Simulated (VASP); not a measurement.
# CoSi: zone-centre modes, functional by functional

How much do the zone-centre frequencies of CoSi depend on the functional? The starting structure is a cell with measured lattice constants from the literature and the atomic positions of a computed structure of the Materials Project. These runs partly hold a net moment, between 0.00 and 4.00 μB a cell, so they don't all describe one magnetic state; other magnetic orders aren't tried here, so this need not be the state that the crystal takes.

Calculated with VASP 6.6.1; Kohn-Sham DFT with plane waves and PAW; LDA+U (Co d 3.32 eV), PBEsol+U (Co d 3.32 eV), PBE+U (Co d 3.32 eV), PBEsol + D3(BJ)+U (Co d 3.32 eV) and r2SCAN+U (Co d 3.32 eV).

## (1) Starting point

Symmetry: P2_13, No. 198, cubic system. Conventional cell: a = 4.441 Å, b = 4.441 Å, c = 4.441 Å, α = 90.00°, β = 90.00°, γ = 90.00°. Nearest to Co lie 7 Si at 2.33 to 2.43 Å. Si has 7 Co at 2.33 to 2.43 Å nearest. Farther neighbours are not listed.

## (2) Modes with LDA+U (Co d 3.32 eV)

LDA, the lowest rung, knows the local density alone. The U is chosen by hand, not computed for this crystal, and pushes the named shell towards whole occupations. The cell comes from a relaxation at this level, not shown (79.78 Å³).

The input, INCAR:

```
SYSTEM = CoSi
PREC = Accurate
ENCUT = 450
EDIFF = 1E-08
NELM = 100
ISMEAR = 0
SIGMA = 0.05
LREAL = .FALSE.
ALGO = Normal
GGA = CA
NBANDS = 43
ISPIN = 2
MAGMOM = 2 2 2 2 0 0 0 0
LDAU = .TRUE.
LDAUTYPE = 2
LDAUL = 2 -1
LDAUU = 3.32 0
LDAUJ = 0 0
LDAUPRINT = 1
LASPH = .TRUE.
LMAXMIX = 4
LORBIT = 11
LWAVE = .FALSE.
LCHARG = .FALSE.
KPAR = 8
IBRION = 6
NFREE = 2
POTIM = 0.015
NSW = 1
ISIF = 2
```

The input, POSCAR:

```
CoSi
1.0
    4.3049472914      0.0000000000      0.0000000000
    0.0000000000      4.3049472914      0.0000000000
    0.0000000000      0.0000000000      4.3049472914
Co Si
4 4
Direct
    0.1453488577      0.1453488577      0.1453488577
    0.3546511423      0.8546511423      0.6453488577
    0.6453488577      0.3546511423      0.8546511423
    0.8546511423      0.6453488577      0.3546511423
    0.8428112300      0.8428112300      0.8428112300
    0.6571887700      0.1571887700      0.3428112300
    0.3428112300      0.6571887700      0.1571887700
    0.1571887700      0.3428112300      0.6571887700
```

The input, KPOINTS:

```
Automatic mesh
0
Gamma
6 6 6
0 0 0
```

The projector-augmented-wave data sets are Co and Si (LDA family, release 64).

Launch:

```sh
mpirun -np 8 vasp_std
```

What it wrote:

```text
[banner, memory and clock lines left out]
running    8 mpi-ranks, on    1 nodes
 distrk:  each k-point on    1 cores,    8 groups
 distr:  one band on    1 cores,    1 groups

 POSCAR found type information on POSCAR CoSi
 POSCAR found :  2 types and       8 ions
|                                                                             |
|           W    W    AA    RRRRR   N    N  II  N    N   GGGG   !!!           |
|           W    W   A  A   R    R  NN   N  II  NN   N  G    G  !!!           |
|           W    W  A    A  R    R  N N  N  II  N N  N  G       !!!           |
|           W WW W  AAAAAA  RRRRR   N  N N  II  N  N N  G  GGG   !            |
|           WW  WW  A    A  R   R   N   NN  II  N   NN  G    G                |
|           W    W  A    A  R    R  N    N  II  N    N   GGGG   !!!           |
|                                                                             |
|     For optimal performance we recommend to set                             |
|       NCORE = 2 up to number-of-cores-per-socket                            |
|     NCORE specifies how many cores store one orbital (NPAR=cpu/NCORE).      |
|     This setting can greatly improve the performance of VASP for DFT.       |
|     The default, NCORE=1 might be grossly inefficient on modern             |
|     multi-core architectures or massively parallel machines. Do your        |
|     Unfortunately you need to use the default for GW and RPA                |
|     calculations (for HF NCORE is supported but not extensively tested      |
|     yet).                                                                   |
|                                                                             |

 LDA part: xc-table for (Slater(with rela. corr.)+CA(PZ))
 , standard interpolation
 POSCAR, INCAR and KPOINTS ok, starting setup
 FFT: planning ... GRIDC
 FFT: planning ... GRID_SOFT
 FFT: planning ... GRID
 WAVECAR not read
 entering main loop
       N       E                     dE             d eps       ncg     rms          rms(c)
DAV:   1     0.352308619868E+03    0.35231E+03   -0.19231E+04  4128   0.128E+03
DAV:   2    -0.209732475460E+02   -0.37328E+03   -0.34625E+03  4139   0.307E+02
DAV:   3    -0.525213771754E+02   -0.31548E+02   -0.29723E+02  4653   0.107E+02
DAV:   4    -0.534437143310E+02   -0.92234E+00   -0.91643E+00  4994   0.177E+01
DAV:   5    -0.534732502797E+02   -0.29536E-01   -0.29522E-01  5119   0.285E+00    0.323E+01
DAV:   6    -0.573295356357E+02   -0.38563E+01   -0.39878E+01  4927   0.968E+01    0.217E+01
DAV:   7    -0.510785538611E+02    0.62510E+01   -0.22724E+01  4749   0.745E+01    0.921E+00
DAV:   8    -0.512013952986E+02   -0.12284E+00   -0.16429E+00  6079   0.888E+00    0.373E+00
DAV:   9    -0.511846436517E+02    0.16752E-01   -0.19484E-01  5356   0.421E+00    0.133E+00
DAV:  10    -0.511866734273E+02   -0.20298E-02   -0.20517E-02  5369   0.124E+00    0.592E-01
DAV:  11    -0.511874089026E+02   -0.73548E-03   -0.36454E-03  5540   0.569E-01    0.211E-01
DAV:  12    -0.511876881895E+02   -0.27929E-03   -0.95707E-04  4760   0.292E-01    0.110E-01
DAV:  13    -0.511877095099E+02   -0.21320E-04   -0.49925E-05  5772   0.531E-02    0.487E-02
DAV:  14    -0.511877100114E+02   -0.50147E-06   -0.14830E-05  4875   0.267E-02    0.193E-02
DAV:  15    -0.511877094059E+02    0.60555E-06   -0.30782E-06  5073   0.150E-02    0.572E-03
DAV:  16    -0.511877095973E+02   -0.19145E-06   -0.61522E-07  4732   0.932E-03    0.312E-03
DAV:  17    -0.511877096476E+02   -0.50308E-07   -0.93604E-08  5186   0.278E-03    0.142E-03
DAV:  18    -0.511877096681E+02   -0.20514E-07   -0.43040E-08  3962   0.226E-03    0.654E-04
DAV:  19    -0.511877096703E+02   -0.22078E-08   -0.13916E-08  2430   0.104E-03
   1 F= -.51187710E+02 E0= -.51187068E+02  d E =-.128340E-02  mag=    -0.0000
[...]
2 F= -.51186155E+02 E0= -.51185522E+02  d E =-.126623E-02  mag=     0.0000
[...]
3 F= -.51186147E+02 E0= -.51185511E+02  d E =-.127163E-02  mag=    -0.0000
[...]
4 F= -.51186242E+02 E0= -.51185612E+02  d E =-.126097E-02  mag=    -0.0000
 Finite differences progress:
  Degree of freedom:   2/  2
  Displacement:        1/  2
  Total:               3/  4
 bond charge predicted
       N       E                     dE             d eps       ncg     rms          rms(c)
DAV:   1    -0.511858650329E+02    0.37740E-03   -0.11746E-01 19264   0.156E+00    0.221E-01
DAV:   2    -0.511887596010E+02   -0.28946E-02   -0.21117E-02 29496   0.218E+00    0.541E-01
DAV:   3    -0.511862832474E+02    0.24764E-02   -0.81666E-03 23773   0.177E+00    0.115E-01
DAV:   4    -0.511862391816E+02    0.44066E-04   -0.66481E-04 23638   0.206E-01    0.547E-02
DAV:   5    -0.511862471051E+02   -0.79235E-05   -0.18045E-04 25236   0.222E-01    0.540E-02
DAV:   6    -0.511862413449E+02    0.57602E-05   -0.16311E-04 23440   0.243E-01    0.427E-02
DAV:   7    -0.511862272825E+02    0.14062E-04   -0.38862E-05 23306   0.120E-01    0.134E-02
DAV:   8    -0.511862279517E+02   -0.66915E-06   -0.48244E-06 23884   0.218E-02    0.431E-03
DAV:   9    -0.511862281974E+02   -0.24569E-06   -0.25050E-06 23476   0.293E-02    0.653E-03
DAV:  10    -0.511862278415E+02    0.35585E-06   -0.98248E-07 24382   0.193E-02    0.140E-03
DAV:  11    -0.511862278420E+02   -0.46794E-09   -0.10415E-07 26650   0.331E-03    0.431E-04
DAV:  12    -0.511862278452E+02   -0.32001E-08   -0.17169E-08 12162   0.126E-03
   5 F= -.51186228E+02 E0= -.51185578E+02  d E =-.129971E-02  mag=     0.0000
 Finite differences progress:
  Degree of freedom:   2/  2
  Displacement:        2/  2
  Total:               4/  4
```

Wall time 3 min (8 MPI ranks of Intel Xeon 6975P-C (Granite Rapids), shared host); peak memory 6.2 GiB; 19 min of CPU time.

Lines that name or quote the potential files are left out of all logs, and their timing lines are given in words.

[end of part 1 of 4]

[Lines on the potential files, build, host, timing and source positions are cut from VASP's logs without a mark.]

[Logs are printed without paths, hosts, clocks, repeated set-up lines and the standing remarks that a program may print on its own settings, such as how far it seeks lower states.]

[Hosts, paths, dates, database ids (printed as entryN), source tags and the programs' standing remarks are cut or masked in the printed files.]
